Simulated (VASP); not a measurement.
Write the native input for VASP 6.6.1 that does the following.

```
Task                   : single point
Functional             : PBE
Potentials or basis    : VASP PAW PBE potentials, release 64 (Si, B, Br)
Cutoff                 : 520 eV
k mesh                 : 12 × 12 × 4
Occupations            : gaussian, width 0.1 eV
Spin                   : no spin polarisation
Dipole correction      : no
Further INCAR settings : ALGO = Fast; EDIFF = 1e-07; NBANDS = 26
```

The structure of Si4BBr2 lies in POSCAR:

```
Si4BBr2
1.0
    3.6762355088      0.0000000000      0.0000000000
   -1.8381177544      3.1837133409      0.0000000000
    0.0000000000      0.0000000000     13.9510105075
Si B Br
4 1 2
Direct
    0.3333333333      0.6666666667      0.5628553438
    0.6666666667      0.3333333333      0.4371446562
    0.3333333333      0.6666666667      0.0239077046
    0.6666666667      0.3333333333      0.9760922954
    0.0000000000      0.0000000000      0.5000000000
    0.6666666667      0.3333333333      0.2760600769
    0.3333333333      0.6666666667      0.7239399231
```

The cell was built by a generator and needn't be a form met in nature.

One way to write it, as run:

INCAR

```
PREC     = Accurate       # precision mode
ENCUT    = 520            # plane-wave cutoff, eV
EDIFF    = 1E-7           # SCF threshold, eV
ISMEAR   = 0              # smearing method
SIGMA    = 0.1            # smearing width, eV
LREAL    = F              # projectors in reciprocal space
LASPH    = T              # aspherical terms in the spheres
NELM     = 100            # most SCF steps
ALGO     = Fast           # electronic algorithm
ISIF     = 2              # what is computed and relaxed
LWAVE    = F              # write WAVECAR
LCHARG   = F              # write CHGCAR
GGA      = PE             # functional
NBANDS   = 26             # bands
```

KPOINTS

```
Automatic mesh
0
Gamma
  12 12 4
```

Potentials or basis: VASP PAW PBE potentials, release 64 (Si, B, Br).

Command:

```sh
$ cat potpaw_PBE.64/Si/POTCAR potpaw_PBE.64/B/POTCAR potpaw_PBE.64/Br/POTCAR > POTCAR
$ mpirun -np 1 vasp_std > vasp.out
```

It gave:

| Item | Value |
| --- | --- |
| Pressure | 0.0 GPa |
| Largest force | 0.016 eV/Å |
| Band gap on the k mesh | none (metal or under the smearing width) |

Caveat: this functional lacks dispersion, which binds the layers, so the pressure and a relaxed spacing across them are unreliable; an odd number of electrons without spin polarisation forces a metal; a magnetic or distorted state may lie lower.

Run time: 7.7 min on 1 thread of Intel(R) Xeon(R) Platinum 8259CL CPU @ 2.50GHz (Skylake/Cascade Lake), on a shared host, peak memory 0.44 GiB.
